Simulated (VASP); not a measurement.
Write the native input for VASP 6.6.1 that does the following.

```yaml
Task: single point
Functional: PBE
Potentials_or_basis: VASP PAW PBE potentials, release 64 (Cl, Se, Nb_sv, I)
Cutoff: 520 eV
k_mesh: 3 × 3 × 2
Occupations: gaussian, width 0.1 eV
Spin: no spin polarisation
Dipole_correction: no
Further_INCAR_settings: ALGO = Fast; EDIFF = 1e-06; NBANDS = 54
```

The structure of Nb2Se4ICl4 (a cell with a defect) lies in POSCAR:

```
Nb2Se4ICl4
1.0
    6.4145590000      0.0556940000      0.0203360000
   -3.1527670000      5.8763840000     -0.0543740000
   -2.6337800000      1.7722240000      6.7723390000
Cl Se Nb I
4 4 2 1
Direct
    0.5863573364      0.4254427861      0.2018690829
    0.4115002520      0.6099206375      0.8439508943
    0.1398503443      0.5160703458      0.1688283490
    0.8132366266      0.4739024495      0.7713154926
    0.9509441270      0.1385104881      0.6470532514
    0.0849766481      0.8647806210      0.3383710556
    0.2809324899      0.0274296539      0.8452975282
    0.7323421617      0.9734744054      0.1325236063
    0.1256950433      0.2336383554      1.0111091187
    0.8511938387      0.7208543056     -0.0175142068
    0.5161294159      0.9155319878      0.4337308172
```

The cell was built by a generator and needn't be a form met in nature.

The input as run:

INCAR

```
  PREC = Accurate
  ENCUT = 520
  EDIFF = 1E-6
  ISMEAR = 0
  SIGMA = 0.1
  LREAL = F
  LASPH = T
  NELM = 100
  ALGO = Fast
  ISIF = 2
  LWAVE = F
  LCHARG = F
  GGA = PE
  NBANDS = 54
```

KPOINTS

```
Automatic mesh
0
Gamma
  3 3 2
```

Potentials or basis: VASP PAW PBE potentials, release 64 (Cl, Se, Nb_sv, I).

Run with:

```sh
$ cat potpaw_PBE.64/Cl/POTCAR potpaw_PBE.64/Se/POTCAR potpaw_PBE.64/Nb_sv/POTCAR potpaw_PBE.64/I/POTCAR > POTCAR
$ mpirun -np 1 vasp_std > vasp.out
```

Results of the run:

```
Pressure               : 5.1 GPa
Largest force          : 2.378 eV/Å
Band gap on the k mesh : none (metal or under the smearing width)
```

Caveat: the k mesh is coarse (spacing up to 0.46 Å⁻¹), so the values aren't converged; an odd number of electrons without spin polarisation forces a metal; a magnetic or distorted state may lie lower.

Run time: 3.4 min on 1 thread of Intel(R) Xeon(R) 6975P-C (Granite Rapids), on a shared host, peak memory 0.43 GiB.
